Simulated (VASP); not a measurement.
Computed with LDA (Ceperley-Alder, Perdew-Zunger), VASP's LDA PAW potentials (set 64) (plane waves; VASP).

VASP input:

**POSCAR**
```
Na
1
   -2.0250011435     2.0250011435     2.0250011435
    2.0250011435    -2.0250011435     2.0250011435
    2.0250011435     2.0250011435    -2.0250011435
Na
1
Direct
  0.0000000000   0.0000000000   0.0000000000
```

**INCAR**
```
! general
SYSTEM=Na
PREC  =Accurate
ENCUT =520
LREAL =.FALSE.
LASPH =.TRUE.
ICHARG=11

! electronic loop
EDIFF =1E-7
NELM  =100
ALGO  =Normal

! smearing
ISMEAR=0
SIGMA =0.05

! output
LWAVE =.FALSE.
LCHARG=.FALSE.
LORBIT=11
```

File KPOINTS:
```
k-points along high-symmetry lines
15
Line-mode
Reciprocal
  0.000000   0.000000   0.000000 ! GAMMA
  0.500000  -0.500000   0.500000 ! H

  0.500000  -0.500000   0.500000 ! H
  0.000000  -0.000000   0.500000 ! N

  0.000000  -0.000000   0.500000 ! N
  0.000000   0.000000   0.000000 ! GAMMA

  0.000000   0.000000   0.000000 ! GAMMA
  0.250000   0.250000   0.250000 ! P

  0.250000   0.250000   0.250000 ! P
  0.500000  -0.500000   0.500000 ! H

  0.250000   0.250000   0.250000 ! P
  0.000000  -0.000000   0.500000 ! N
```

POTCAR, in this order: Na_pv (LDA.64 set). Program: vasp_std. Read from the step before: CHGCAR.

The run wrote:

OSZICAR:
```
       N       E                     dE             d eps       ncg     rms          rms(c)
DAV:   1     0.208151463612E+02    0.20815E+02   -0.40196E+03  1267   0.845E+02
DAV:   2    -0.118639100974E+01   -0.22002E+02   -0.21984E+02  1302   0.140E+02
DAV:   3    -0.158842435223E+01   -0.40203E+00   -0.40203E+00  1687   0.272E+01
DAV:   4    -0.159083266797E+01   -0.24083E-02   -0.24083E-02  1582   0.180E+00
DAV:   5    -0.159087278651E+01   -0.40119E-04   -0.40119E-04  1596   0.200E-01
DAV:   6    -0.159087369889E+01   -0.91237E-06   -0.91213E-06  1582   0.257E-02
DAV:   7    -0.159087372303E+01   -0.24147E-07   -0.24304E-07  1449   0.395E-03
   1 F= -.15908737E+01 E0= -.15905504E+01  d E =-.646674E-03
```

**OUTCAR**
```
 val. band max:        1.4586733563   @ k =   0.0714   0.0714   0.4286

 cond. band min:       1.4800200603   @ k =   0.1071  -0.1071   0.5000



 k-point     1 :       0.0000    0.0000    0.0000
  band No.  band energies     occupation
      1     -24.3783      2.00000
      2     -24.3783      2.00000
      3     -24.3783      2.00000
      4      -3.0382      2.00000
      5      12.8391      0.00000
      6      12.8391      0.00000
      7      12.8391      0.00000

 k-point     2 :       0.0357   -0.0357    0.0357
  band No.  band energies     occupation
      1     -24.3792      2.00000
      2     -24.3787      2.00000
      3     -24.3787      2.00000
      4      -2.9895      2.00000
      5      12.3347      0.00000
      6      12.3347      0.00000
      7      12.8853      0.00000

 k-point     3 :       0.0714   -0.0714    0.0714
  band No.  band energies     occupation
      1     -24.3818      2.00000
      2     -24.3801      2.00000
      3     -24.3801      2.00000
      4      -2.8439      2.00000
      5      11.4476      0.00000
      6      11.4476      0.00000
      7      11.9294      0.00000

 k-point     4 :       0.1071   -0.1071    0.1071
  band No.  band energies     occupation
      1     -24.3858      2.00000
      2     -24.3822      2.00000
      3     -24.3822      2.00000
      4      -2.6023      2.00000
      5      10.5500      0.00000
      6      10.5500      0.00000
      7      10.8673      0.00000

 k-point     5 :       0.1429   -0.1429    0.1429
  band No.  band energies     occupation
      1     -24.3908      2.00000
      2     -24.3851      2.00000
      3     -24.3851      2.00000
      4      -2.2662      2.00000
      5       9.7104      0.00000
      6       9.7104      0.00000
      7       9.8937      0.00000

 k-point     6 :       0.1786   -0.1786    0.1786
  band No.  band energies     occupation
      1     -24.3962      2.00000
      2     -24.3886      2.00000
...
```

The density is held fixed in this step, so its total energy and stress have no physical meaning. The occupations and the printed band edges come from filling levels at the k-points of the path alone, so they don't give the true Fermi level, and the small step between the edges is no gap: Na is a metal.

The compound is Na in the bcc structure. It was relaxed first, which changed the volume by -14 %.
